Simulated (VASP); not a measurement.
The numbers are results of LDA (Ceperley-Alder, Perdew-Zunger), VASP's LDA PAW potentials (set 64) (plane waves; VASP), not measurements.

Input for VASP

**KPOINTS**
```
Automatic mesh
0
Gamma
10 10 10
0 0 0
```

### POSCAR
```
HgSe
1
    0.0000000000     3.0996229802     3.0996229802
    3.0996229802     0.0000000000     3.0996229802
    3.0996229802     3.0996229802     0.0000000000
Hg Se
1 1
Direct
  0.0000000000   0.0000000000   0.0000000000
  0.2500000000   0.2500000000   0.2500000000
```

**INCAR**
```
SYSTEM = HgSe
PREC = Accurate
ENCUT = 520
EDIFF = 1E-7
NELM = 100
ALGO = Normal
LREAL = .FALSE.
LASPH = .TRUE.
ISMEAR = 1
SIGMA = 0.1
LMAXMIX = 6
LWAVE = .FALSE.
LCHARG = .FALSE.
ISIF = 2
```

POTCAR, in this order: Hg Se (LDA.64 set). Program: vasp_std.

What VASP printed:

File OUTCAR:
```
 ion  position               nearest neighbor table
   1  0.000  0.000  0.000-   2 2.68   2 2.68   2 2.68   2 2.68
   2  0.250  0.250  0.250-   1 2.68   1 2.68   1 2.68   1 2.68
  LATTYP: Found a face centered cubic cell.
 ALAT       =     6.1992459604
 Subroutine PRICEL returns:
 Original cell was already a primitive cell.
 Subroutine GETGRP returns: Found 24 space group operations
The static configuration has the point symmetry T_d .
The dynamic configuration has the point symmetry T_d .
 Subroutine INISYM returns: Found 24 space group operations
 Subroutine IBZKPT returns following result:
 Found     47 irreducible k-points:

 Following reciprocal coordinates:
            Coordinates               Weight
  0.000000  0.000000  0.000000      1.000000
  0.100000  0.000000  0.000000      8.000000
  0.200000  0.000000  0.000000      8.000000
  0.300000  0.000000  0.000000      8.000000
  0.400000  0.000000  0.000000      8.000000
  0.500000  0.000000  0.000000      4.000000
  0.100000  0.100000  0.000000      6.000000
  0.200000  0.100000  0.000000     24.000000
  0.300000  0.100000  0.000000     24.000000
  0.400000  0.100000  0.000000     24.000000
  0.500000  0.100000  0.000000     24.000000
 -0.400000  0.100000  0.000000     24.000000
 -0.300000  0.100000  0.000000     24.000000
 -0.200000  0.100000  0.000000     24.000000
 -0.100000  0.100000  0.000000     12.000000
  0.200000  0.200000  0.000000      6.000000
  0.300000  0.200000  0.000000     24.000000
  0.400000  0.200000  0.000000     24.000000
  0.500000  0.200000  0.000000     24.000000
 -0.400000  0.200000  0.000000     24.000000
 -0.300000  0.200000  0.000000     24.000000
 -0.200000  0.200000  0.000000     12.000000
  0.300000  0.300000  0.000000      6.000000
  0.400000  0.300000  0.000000     24.000000
...
```

File OSZICAR:
```
       N       E                     dE             d eps       ncg     rms          rms(c)
DAV:   1     0.113787918763E+03    0.11379E+03   -0.84890E+03  1222   0.122E+03
DAV:   2    -0.463125572468E+00   -0.11425E+03   -0.10795E+03  1337   0.280E+02
DAV:   3    -0.573527134535E+01   -0.52721E+01   -0.52442E+01  1477   0.615E+01
DAV:   4    -0.576672299944E+01   -0.31452E-01   -0.31444E-01  1312   0.484E+00
DAV:   5    -0.576689768387E+01   -0.17468E-03   -0.17468E-03  1487   0.345E-01    0.730E+00
DAV:   6    -0.548145466733E+01    0.28544E+00   -0.60183E-01  1721   0.120E+01    0.568E+00
DAV:   7    -0.546672600566E+01    0.14729E-01   -0.11032E-01  1312   0.281E+00    0.255E+00
DAV:   8    -0.546319181718E+01    0.35342E-02   -0.14452E-02  1292   0.173E+00    0.194E-01
DAV:   9    -0.546289156896E+01    0.30025E-03   -0.17580E-03  1417   0.662E-01    0.550E-02
DAV:  10    -0.546287477681E+01    0.16792E-04   -0.12312E-04  1297   0.134E-01    0.298E-02
DAV:  11    -0.546287521021E+01   -0.43340E-06   -0.31897E-05  1357   0.725E-02    0.161E-02
DAV:  12    -0.546287418689E+01    0.10233E-05   -0.41273E-06  1332   0.265E-02    0.513E-03
DAV:  13    -0.546287419127E+01   -0.43804E-08   -0.28194E-07  1287   0.384E-03
   1 F= -.54628742E+01 E0= -.54629402E+01  d E =0.198058E-03
```

### OUTCAR
```
------------------------ aborting loop because EDIFF is reached ----------------------------------------
  FORCE on cell =-STRESS in cart. coord.  units (eV):
  Direction    XX          YY          ZZ          XY          YZ          ZX
  --------------------------------------------------------------------------------------
  Total       -1.0772925     -1.0772925     -1.0772925      0.0000000      0.0000000      0.0000000
  in kB      -28.9792808    -28.9792808    -28.9792808      0.0000000      0.0000000      0.0000000
  external PRESSURE =     -28.9792808 kB  Pullay stress =       0.0000000 kB
  volume of cell :       59.56
      direct lattice vectors                 reciprocal lattice vectors
     0.000000000  3.099622980  3.099622980    -0.161309941  0.161309941  0.161309941
     3.099622980  0.000000000  3.099622980     0.161309941 -0.161309941  0.161309941
     3.099622980  3.099622980  0.000000000     0.161309941  0.161309941 -0.161309941
  FREE ENERGIE OF THE ION-ELECTRON SYSTEM (eV)
  ---------------------------------------------------
  free  energy   TOTEN  =        -5.4628741913 eV

  energy  without entropy=       -5.4630722496  energy(sigma->0) =       -5.46294021
```
(Selected blocks of OUTCAR.)

File OUTCAR:
```
 val. band max:        0.9776233513   @ k =   0.1000   0.0000   0.0000

 cond. band min:       1.0719367414   @ k =   0.0000   0.0000   0.0000


 Fermi energy:         1.0675186587

 k-point     1 :       0.0000    0.0000    0.0000
  band No.  band energies     occupation
      1     -12.0413      2.00000
      2      -5.7995      2.00000
      3      -5.7995      2.00000
      4      -5.7995      2.00000
      5      -5.1465      2.00000
      6      -5.1465      2.00000
      7      -0.1057      2.00000
      8       1.0719      0.92530
      9       1.0719      0.92530
     10       1.0719      0.92530
     11       6.5242      0.00000
     12       6.5242      0.00000
     13       6.5242      0.00000

 k-point     2 :       0.1000    0.0000    0.0000
  band No.  band energies     occupation
      1     -12.0030      2.00000
      2      -5.7823      2.00000
      3      -5.7816      2.00000
      4      -5.7816      2.00000
      5      -5.1480      2.00000
      6      -5.1480      2.00000
      7      -0.6429      2.00000
      8       0.9776      2.02243
      9       0.9776      2.02243
     10       1.4480     -0.00000
     11       6.2205      0.00000
     12       6.6588      0.00000
     13       6.6588      0.00000

 k-point     3 :       0.2000    0.0000    0.0000
  band No.  band energies     occupation
      1     -11.9008      2.00000
      2      -5.7373      2.00000
      3      -5.7373      2.00000
      4      -5.7089      2.00000
      5      -5.1478      2.00000
      6      -5.1478      2.00000
      7      -1.6083      2.00000
      8       0.7444      2.00005
      9       0.7444      2.00005
     10       1.8844     -0.00000
     11       6.0847      0.00000
     12       6.9532      0.00000
     13       6.9532      0.00000

 k-point     4 :       0.3000    0.0000    0.0000
  band No.  band energies     occupation
      1     -11.7706      2.00000
      2      -5.6891      2.00000
      3      -5.6891      2.00000
...
```

Unless said otherwise, spin-orbit coupling is left out, though it shifts the bands of the heavy elements here.

The compound is HgSe in the zinc blende structure. This cell is one point of a volume scan, at 1.06 of the reference volume.
